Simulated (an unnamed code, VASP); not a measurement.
# GaP: VASP beside the unnamed code, part 2 of 2

Wanted: the spread between two codes on one cell, functional and k mesh. The cell is taken from a series of runs on this material, whose earlier steps may have relaxed, scaled, displaced or heated it; both programs get it as it stands.

VASP 6.6.1 and the unnamed code.

So far: The structure; the unnamed code: zone-centre phonons, LDA, pair 1; VASP: zone-centre phonons, LDA, pair 1.

## (3) VASP: zone-centre phonons, LDA, pair 1 (continued)

Level of this step: LDA; plane waves and PAW (Ga_d, P) (VASP).

Numbers of over 12 decimals in the logs are rounded to 6 here.

Parts of OUTCAR (step 3):

```text
ion  position               nearest neighbor table
   1  0.335  0.670  0.412-   2 2.26   2 2.26   2 2.29
   2  0.665  0.330  0.401-   1 2.26   1 2.26   1 2.29

  LATTYP: Found a base centered orthorhombic cell.
 ALAT       =     3.8265854245
 B/A-ratio  =     1.8013328399
 C/A-ratio  =     6.4287079135

 Subroutine GETGRP returns: Found  2 space group operations
 (whereof  2 operations were pure point group operations)

The static configuration has the point symmetry C_1h.

 Found     25 irreducible k-points:

   k-points           NKPTS =     25   k-points in BZ     NKDIM =     25   number of bands    NBANDS=     15

   dimension x,y,z NGX =    28 NGY =   30 NGZ =  180
   dimension x,y,z NGXF=    56 NGYF=   60 NGZF=  360

   ENCUT  =  500.0 eV  36.75 Ry    6.06 a.u.   6.98  7.19 44.85*2*pi/ulx,y,z

   NELECT =      18.0000    total number of electrons

 k-points in reciprocal lattice and weights: Automatic mesh
   0.00000000  0.00000000  0.00000000       0.012
   0.11111111  0.00000000  0.00000000       0.049
   0.22222222  0.00000000  0.00000000       0.049
   0.33333333  0.00000000  0.00000000       0.049
   0.44444444  0.00000000  0.00000000       0.049
   0.00000000  0.11111111  0.00000000       0.025
   0.11111111  0.11111111  0.00000000       0.049
   0.22222222  0.11111111  0.00000000       0.049
   0.33333333  0.11111111  0.00000000       0.049
[...]
0.00000000  0.44444444  0.00000000       0.025
   0.11111111  0.44444444  0.00000000       0.025

 average (electrostatic) potential at core
       1 -75.4620       2 -93.1281

  Total       -0.6920614     -2.1936187     -0.0062669      0.0000000     -0.0006338      0.0000000
  in kB       -3.4176948    -10.8330267     -0.0309486      0.0000000     -0.0031298      0.0000000
  external PRESSURE =      -4.7605567 kB  Pullay stress =       0.0000000 kB

  energy-cutoff  :      500.00
  volume of cell :      324.43
      direct lattice vectors                 reciprocal lattice vectors
     3.826585425  0.000000000  0.000000000     0.261329590  0.145075682  0.000000000
    -1.913292712  3.446476995  0.000000000     0.000000000  0.290151364  0.000000000
     0.000000000  0.000000000 24.600000000     0.000000000  0.000000000  0.040650407

 POSITION                                       TOTAL-FORCE (eV/Angst)
 -----------------------------------------------------------------------------------
     -0.00000      2.31080     10.12971         0.000000     -0.000340      0.002804
      1.91329      1.13568      9.87029        -0.000000      0.000340     -0.002804
 -----------------------------------------------------------------------------------
    total drift:                               -0.000014      0.001097     -0.000452

 Eigenvectors and eigenvalues of the dynamical matrix
 ----------------------------------------------------

   1 f  =   12.418493 THz    78.027693 2PiTHz  414.236338 cm-1    51.358737 meV
             X         Y         Z           dx          dy          dz
     -0.000000  2.310799 10.129711    -0.554947    0.000000    0.000000
      1.913293  1.135678  9.870289     0.831885   -0.000000   -0.000000

   2 f  =   12.117690 THz    76.137691 2PiTHz  404.202625 cm-1    50.114716 meV
             X         Y         Z           dx          dy          dz
     -0.000000  2.310799 10.129711     0.000000    0.554861    0.002822
      1.913293  1.135678  9.870289    -0.000000   -0.831924   -0.004816

   3 f  =    2.713625 THz    17.050211 2PiTHz   90.516800 cm-1    11.222648 meV
             X         Y         Z           dx          dy          dz
     -0.000000  2.310799 10.129711    -0.000000    0.008856   -0.554078
      1.913293  1.135678  9.870289    -0.000000   -0.000792    0.832417

   4 f/i=    0.004153 THz     0.026094 2PiTHz    0.138530 cm-1     0.017176 meV
             X         Y         Z           dx          dy          dz
     -0.000000  2.310799 10.129711     0.000000   -0.039926    0.831298
      1.913293  1.135678  9.870289     0.000000   -0.027014    0.553732

   5 f/i=    0.004985 THz     0.031323 2PiTHz    0.166290 cm-1     0.020617 meV
             X         Y         Z           dx          dy          dz
     -0.000000  2.310799 10.129711     0.831885    0.000000   -0.000000
      1.913293  1.135678  9.870289     0.554947    0.000000   -0.000000

   6 f/i=    0.019193 THz     0.120595 2PiTHz    0.640219 cm-1     0.079377 meV
             X         Y         Z           dx          dy          dz
     -0.000000  2.310799 10.129711     0.000000    0.830937    0.043964
      1.913293  1.135678  9.870289     0.000000    0.554231    0.020951

 ELASTIC MODULI CONTR FROM IONIC RELAXATION (kBar)
 Direction    XX          YY          ZZ          XY          YZ          ZX
 --------------------------------------------------------------------------------
 XX         -48.5122     10.8452     -2.1567      0.0000     -9.9212      0.0000
 YY          10.8452    -26.2942     -1.0553      0.0000      7.0483     -0.0000
 ZZ          -2.1567     -1.0553     -0.1949      0.0000     -0.1300      0.0000
 XY           0.0000      0.0000      0.0000    -29.8613     -0.0000    -11.7411
 YZ          -9.9212      7.0483     -0.1300     -0.0000     -3.0064      0.0000
 ZX           0.0000     -0.0000      0.0000    -11.7411      0.0000     -4.6165
 --------------------------------------------------------------------------------
```

## (4) Side by side

Known differences besides the potentials themselves: fixed occupations in the unnamed code, narrow Gaussian smearing in VASP; the unnamed code cuts the interaction across the vacuum, VASP repeats the sheet without a dipole correction; the cutoff is 420 eV in the unnamed code and 500 eV in VASP; VASP's log shows a relativistic correction to its local exchange, the unnamed code's none. Total energies have different zeros and are not compared.

Both answers:

```
             quantity  unnamed  VASP  difference
optical mode 1 (cm⁻¹)    90.9   90.5     +0.41 %
optical mode 2 (cm⁻¹)   404.8  404.2     +0.15 %
optical mode 3 (cm⁻¹)   414.9  414.2     +0.16 %
```

Modes are paired by rising frequency, not by their patterns, so a pair may set unlike modes beside each other; they are those without the splitting of longitudinal modes. Where the cell holds vacuum, a pressure given here is an average over it and none of the material.

## (5) VASP: zone-centre phonons, LDA, pair 2

Second derivatives magnify differences that forces hide, and they need a tight electronic threshold.

Contents of INCAR:

```
SYSTEM = GaP
PREC = Accurate
ENCUT = 500
EDIFF = 1E-08
NELM = 120
ISMEAR = 0
SIGMA = 0.01
LREAL = .FALSE.
ALGO = Normal
GGA = PW92
NBANDS = 15
LORBIT = 11
LWAVE = .FALSE.
LCHARG = .FALSE.
ISIF = 2
IBRION = 8
LASPH = .TRUE.
GGA_COMPAT = .FALSE.
EFERMI = MIDGAP
NELMDL = -8
KPAR = 2
```

Contents of POSCAR:

```
GaP
1.0
    4.0179146956      0.0000000000      0.0000000000
   -2.0089573478      3.3139201874      0.0000000000
    0.0000000000      0.0000000000     24.6000000000
Ga P
1 1
Direct
    0.3308114093      0.6616228186      0.4114642666
    0.6691885907      0.3383771814      0.4015438635
```

Contents of KPOINTS:

```
Automatic mesh
0
Gamma
9 9 1
0 0 0
```

Potentials, in the order of the species: Ga_d and P (LDA family, release 64).

Run with:

```
mpirun -np 2 vasp_std
```

Output:

```text
[banner, memory and clock lines left out]
running    2 mpi-ranks, on    1 nodes
[...]
[... a notice as in an earlier step ...]

 LDA part: xc-table for (Slater(with rela. corr.)+PW92), standard interpolation
 POSCAR, INCAR and KPOINTS ok, starting setup
[...]
entering main loop
       N       E                     dE             d eps       ncg     rms          rms(c)
DAV:   1     0.768025667580E+02    0.76803E+02   -0.71324E+03   918   0.851E+02
DAV:   2    -0.158125175423E+01   -0.78384E+02   -0.75719E+02   947   0.173E+02
DAV:   3    -0.938402633433E+01   -0.78028E+01   -0.77579E+01   919   0.559E+01
DAV:   4    -0.975777407834E+01   -0.37375E+00   -0.37324E+00  1199   0.134E+01
[...]
DAV:  28    -0.924773688036E+01   -0.32591E-07   -0.30793E-10   767   0.116E-04    0.376E-05
DAV:  29    -0.924773690646E+01   -0.26093E-07   -0.31345E-10   662   0.751E-05    0.400E-05
DAV:  30    -0.924773691371E+01   -0.72523E-08   -0.37534E-11   690   0.557E-05
   1 F= -.92477369E+01 E0= -.92477369E+01  d E =0.000000E+00
[...]
RMM:  12    -0.483241556743E-01    0.53703E-07   -0.13026E-09  1576   0.110E-04    0.139E-05
RMM:  13    -0.483242087256E-01   -0.53051E-07   -0.28583E-09  1608   0.829E-05    0.113E-05
RMM:  14    -0.483242016736E-01    0.70520E-08   -0.16845E-09  1504   0.545E-05    0.305E-06
 first order change of Fermi-energy  -0.27543E-01
 force on displaced ion       2 direction 2 :   0.000 -13.240   0.074
 Linear response progress:
  Degree of freedom:   6/  6
       N       E                     dE             d eps       ncg     rms          rms(c)
RMM:   1    -0.669465124731E-01   -0.66947E-01    0.40130E-02  1621   0.125E+00
RMM:   2    -0.671769018966E-01   -0.23039E-03   -0.37147E-03  1428   0.359E-01    0.472E-02
RMM:   3    -0.672793344378E-01   -0.10243E-03   -0.31253E-04  1521   0.113E-01    0.340E-02
RMM:   4    -0.673230265623E-01   -0.43692E-04   -0.34647E-05  1602   0.390E-02    0.227E-02
[...]
RMM:  13    -0.673351568184E-01    0.43384E-07   -0.11390E-08  1541   0.175E-04    0.513E-05
RMM:  14    -0.673351773812E-01   -0.20563E-07   -0.83822E-09  1576   0.165E-04    0.240E-05
RMM:  15    -0.673351674221E-01    0.99591E-08   -0.37856E-09  1622   0.787E-05    0.392E-05
 first order change of Fermi-energy  -0.42718E+00
 force on displaced ion       2 direction 3 :  -0.000   0.077  -0.577
 Linear response finished
```

Hardware: 2 MPI ranks of AMD EPYC 7R43 (Zen 3), shared host.

Parts of OUTCAR (step 5):

```text
  Total       -2.6730180     -0.9043648     -0.0073031      0.0000000      0.0005269      0.0000000
  in kB      -13.0747864     -4.4236051     -0.0357224      0.0000000      0.0025773      0.0000000
  external PRESSURE =      -5.8447047 kB  Pullay stress =       0.0000000 kB

 POSITION                                       TOTAL-FORCE (eV/Angst)
 -----------------------------------------------------------------------------------
     -0.00000      2.19257     10.12202         0.000000      0.000998      0.002583
      2.00896      1.12135      9.87798        -0.000000     -0.000998     -0.002583
 -----------------------------------------------------------------------------------
    total drift:                               -0.000008     -0.000438     -0.000659

[... 1 part as in an earlier step ...]

[... 1 further part left out ...]
```

## (6) the unnamed code: zone-centre phonons, LDA, pair 2

The same cell, functional (in two slightly different forms) and mesh now go to the unnamed code, which takes its cutoff from its data sets.

The cell is taken from a series of runs on this material, whose earlier steps may have relaxed, scaled, displaced or heated it; both programs get it as it stands.

Contents of input.yaml:

```yaml
crystal:
  lattice:
    - [4.0179146956, 0.0, 0.0]
    - [-2.0089573478, 3.3139201874, 0.0]
    - [0.0, 0.0, 24.6]
  atoms:
    - { symbol: Ga, position: [0.3308114093, 0.6616228186, 0.4114642666] }
    - { symbol: P, position: [0.6691885907, 0.3383771814, 0.4015438635] }
  periodic: [true, true, false]
kpoints:
  mp_grid: { grid: [9, 9, 1] }
hamiltonian:
  xc: lda
  pseudopotentials: { kind: paw, paw: { folder: soft_1 }, xc_functional: pbe }
scf:
  occupations: { method: fixed }
output:
  eigenvalues: true
phonons:
  method: dfpt
```

Run with:

```
dft run input.yaml --threads 4 --pin off --max-ram 16384MiB --backend cpu --events-out ev --progress --plain --runs-dir out
```

Output:

```text
[...]
Crystal: 2 atoms, lattice volume = 327.550 Å³
Basis set: ecut = 420 eV, 6467 PW (Γ), exchange–correlation on 54×54×360 points (8 copies of the dense FFT grid, shifted against one another)
Bands: 13, of which v1, the nominal top of the filled ones, is band 9 counted from 1 (8 counted from 0)
Symmetry: 2 space group operations
k-points: 25 of 81 (time reversal used)
[...]
k-point 2: bands = [... 5 lower, -16.1650, -9.0765, -7.2360, -7.1777, -3.4255, -1.3383 (-1.3383°), -0.3006, 0.2604]
  k-point 24: bands = [... 5 lower, -15.4094, -11.0896, -8.4565, -6.3500, -2.5772, -0.8108, 0.0843, 0.6784]
  ° read free of the cell's end (the report's vacuum.weakly_bound_levels)
[...]
ASR residual: 8.766e-5 → 0.000e0 eV/Å²; symmetrization residual: 9.619e-7 eV/Å²
  ASR residual per site (eV/Å²): 8.77e-5 7.97e-5
  Γ frequencies (cm⁻¹): 0.00 0.00 0.00 85.91 393.66 410.44
[...]
[key lines of the parts left out:]
SCF converged after 10 iterations
Free energy (F): -4432.567638 eV
Fermi energy:    -5.553532 eV
```

Run time: 19 s. Hardware: 4 threads of Arm Neoverse V2, shared host; peak memory 0.77 GiB.

## (7) Side by side

Compared:

```
             quantity  unnamed  VASP  difference
optical mode 1 (cm⁻¹)    85.9   86.0     -0.13 %
optical mode 2 (cm⁻¹)   393.7  393.1     +0.14 %
optical mode 3 (cm⁻¹)   410.4  409.9     +0.14 %
```

Modes are paired by rising frequency, not by their patterns, so a pair may set unlike modes beside each other; they are those without the splitting of longitudinal modes. Where the cell holds vacuum, a pressure given here is an average over it and none of the material.

## (8) the unnamed code: zone-centre phonons, LDA, pair 3

Second derivatives magnify differences that forces hide, and they need a tight electronic threshold.

The cell is taken from a series of runs on this material, whose earlier steps may have relaxed, scaled, displaced or heated it; both programs get it as it stands.

input.yaml, the sections that differ from step 6:

```yaml
crystal:
  lattice:
    - [3.8265854245, 0.0, 0.0]
    - [-1.9132927123, 3.4796161969, 0.0]
    - [0.0, 0.0, 24.6]
  atoms:
    - { symbol: Ga, position: [0.3355933559, 0.6711867117, 0.4114588901] }
    - { symbol: P, position: [0.6644066441, 0.3288132883, 0.40154924] }
  periodic: [true, true, false]
# kpoints, hamiltonian, scf, output, phonons: as in step 6
```

Output:

```text
[...]
Crystal: 2 atoms, lattice volume = 327.550 Å³
Basis set: ecut = 420 eV, 6455 PW (Γ), exchange–correlation on 54×54×360 points (8 copies of the dense FFT grid, shifted against one another)
Bands: 13, of which v1, the nominal top of the filled ones, is band 9 counted from 1 (8 counted from 0)
Symmetry: 2 space group operations
k-points: 25 of 81 (time reversal used)
[...]
k-point 2: bands = [... 5 lower, -16.2269, -9.4057, -7.2296, -6.7391, -2.7577, -1.4360 (-1.4360°), -0.4981, -0.0828]
  k-point 24: bands = [... 5 lower, -15.2716, -11.1026, -8.5539, -6.2413, -2.5951, -1.5041, -0.5626, 0.6896]
  ° read free of the cell's end (the report's vacuum.weakly_bound_levels)
[...]
ASR residual: 2.091e-4 → 0.000e0 eV/Å²; symmetrization residual: 2.280e-6 eV/Å²
  ASR residual per site (eV/Å²): 2.09e-4 5.39e-5
  Γ frequencies (cm⁻¹): 0.00 0.00 0.00 85.71 395.24 409.08
[...]
[key lines of the parts left out:]
SCF converged after 11 iterations
Free energy (F): -4432.566722 eV
Fermi energy:    -5.553228 eV
```

Run time: 18 s. Hardware: 4 threads of Arm Neoverse V2, shared host; peak memory 0.77 GiB.

## (9) VASP: zone-centre phonons, LDA, pair 3

The same cell, functional (in two slightly different forms) and mesh now go to VASP, with its own data sets.

INCAR is that of step 5.

Contents of POSCAR:

```
GaP
1.0
    3.8265854245      0.0000000000      0.0000000000
   -1.9132927123      3.4796161969      0.0000000000
    0.0000000000      0.0000000000     24.6000000000
Ga P
1 1
Direct
    0.3355933559      0.6711867117      0.4114588901
    0.6644066442      0.3288132883      0.4015492400
```

KPOINTS is that of step 5.

Run with:

```
mpirun -np 2 vasp_std
```

Output:

```text
[... set-up lines as in an earlier step ...]
 entering main loop
       N       E                     dE             d eps       ncg     rms          rms(c)
DAV:   1     0.765150768263E+02    0.76515E+02   -0.69685E+03   918   0.837E+02
DAV:   2    -0.147306866664E+01   -0.77988E+02   -0.73918E+02   935   0.176E+02
DAV:   3    -0.941955618762E+01   -0.79465E+01   -0.79053E+01   977   0.563E+01
DAV:   4    -0.975875267146E+01   -0.33920E+00   -0.33887E+00  1156   0.129E+01
[...]
DAV:  28    -0.924681946221E+01   -0.35027E-07   -0.43881E-10   739   0.128E-04    0.212E-05
DAV:  29    -0.924681948029E+01   -0.18087E-07   -0.19989E-10   655   0.740E-05    0.247E-05
DAV:  30    -0.924681948581E+01   -0.55134E-08   -0.24255E-11   711   0.484E-05
   1 F= -.92468195E+01 E0= -.92468195E+01  d E =0.000000E+00
 Linear response reoptimize wavefunctions to high precision
DAV:   1    -0.924681948817E+01   -0.23656E-08    0.36590E-11   746   0.407E-05
DAV:   2    -0.924681948825E+01   -0.74579E-10    0.67545E-11   774   0.200E-05
 Linear response DOF=           6
 Linear response progress:
[...]
RMM:   8    -0.489770733931E-01    0.48615E-06   -0.32827E-07  1623   0.276E-03    0.264E-04
RMM:   9    -0.489767420512E-01    0.33134E-06   -0.88070E-08  1620   0.106E-03    0.749E-05
RMM:  10    -0.489767458028E-01   -0.37516E-08   -0.19393E-08  1533   0.469E-04    0.289E-05
 first order change of Fermi-energy  -0.21374E-01
 force on displaced ion       2 direction 2 :   0.000 -12.283  -0.084
 Linear response progress:
  Degree of freedom:   6/  6
       N       E                     dE             d eps       ncg     rms          rms(c)
RMM:   1    -0.669651811043E-01   -0.66965E-01    0.40006E-02  1620   0.125E+00
RMM:   2    -0.671805654439E-01   -0.21538E-03   -0.36911E-03  1440   0.358E-01    0.471E-02
RMM:   3    -0.672815871337E-01   -0.10102E-03   -0.31201E-04  1523   0.113E-01    0.339E-02
RMM:   4    -0.673255462539E-01   -0.43959E-04   -0.34126E-05  1610   0.389E-02    0.227E-02
[...]
RMM:  18    -0.673378894048E-01   -0.25569E-07   -0.16358E-09  1582   0.444E-05    0.215E-06
RMM:  19    -0.673379006248E-01   -0.11220E-07   -0.14857E-09  1545   0.413E-05    0.216E-06
RMM:  20    -0.673378973991E-01    0.32257E-08   -0.17686E-09  1483   0.389E-05    0.272E-06
 first order change of Fermi-energy  -0.42840E+00
 force on displaced ion       2 direction 3 :   0.000  -0.081  -0.575
 Linear response finished
```

From OUTCAR (step 9):

```text
  Total       -0.8458812     -2.7280512     -0.0073443      0.0000000     -0.0003334      0.0000000
  in kB       -4.1375390    -13.3439757     -0.0359239      0.0000000     -0.0016308      0.0000000
  external PRESSURE =      -5.8391462 kB  Pullay stress =       0.0000000 kB

 POSITION                                       TOTAL-FORCE (eV/Angst)
 -----------------------------------------------------------------------------------
      0.00000      2.33547     10.12189         0.000000     -0.000382      0.002747
      1.91329      1.14414      9.87811        -0.000000      0.000382     -0.002747
 -----------------------------------------------------------------------------------
    total drift:                               -0.000031      0.001034     -0.000269

[... 1 part as in an earlier step ...]

[... 1 further part left out ...]
```

## (10) Side by side

The two programs side by side:

```
             quantity  unnamed  VASP  difference
optical mode 1 (cm⁻¹)    85.7   85.3     +0.46 %
optical mode 2 (cm⁻¹)   395.2  394.7     +0.14 %
optical mode 3 (cm⁻¹)   409.1  408.5     +0.15 %
```

Modes are paired by rising frequency, not by their patterns, so a pair may set unlike modes beside each other; they are those without the splitting of longitudinal modes. Where the cell holds vacuum, a pressure given here is an average over it and none of the material.

## (11) What came out

```
r.m.s. difference of the optical zone-centre modes, each program's sorted by frequency (zone-centre phonons, LDA, pair 1) : 0.55 cm⁻¹
r.m.s. difference of the optical zone-centre modes, each program's sorted by frequency (zone-centre phonons, LDA, pair 2) : 0.45 cm⁻¹
r.m.s. difference of the optical zone-centre modes, each program's sorted by frequency (zone-centre phonons, LDA, pair 3) : 0.52 cm⁻¹
```

**Reading.** The r.m.s. difference of the optical zone-centre modes, each program's sorted by frequency is 0.55 cm⁻¹ (zone-centre phonons, LDA, pair 1). 3 further pairs of this series are not shown here. Such differences can come from data sets, numerical settings and the points named under the comparisons, not from the functional's error against experiment.

[Lines on the potential files, build, host, timing and source positions are cut from VASP's logs without a mark.]

[Logs are printed without paths, hosts, clocks, repeated set-up lines and the standing remarks that a program may print on its own settings, such as how far it seeks lower states.]

[Hosts, paths, dates, database ids (printed as entryN), source tags and the programs' standing remarks are cut or masked in the printed files.]

[VASP runs that did not converge can be left out without a line of their own.]
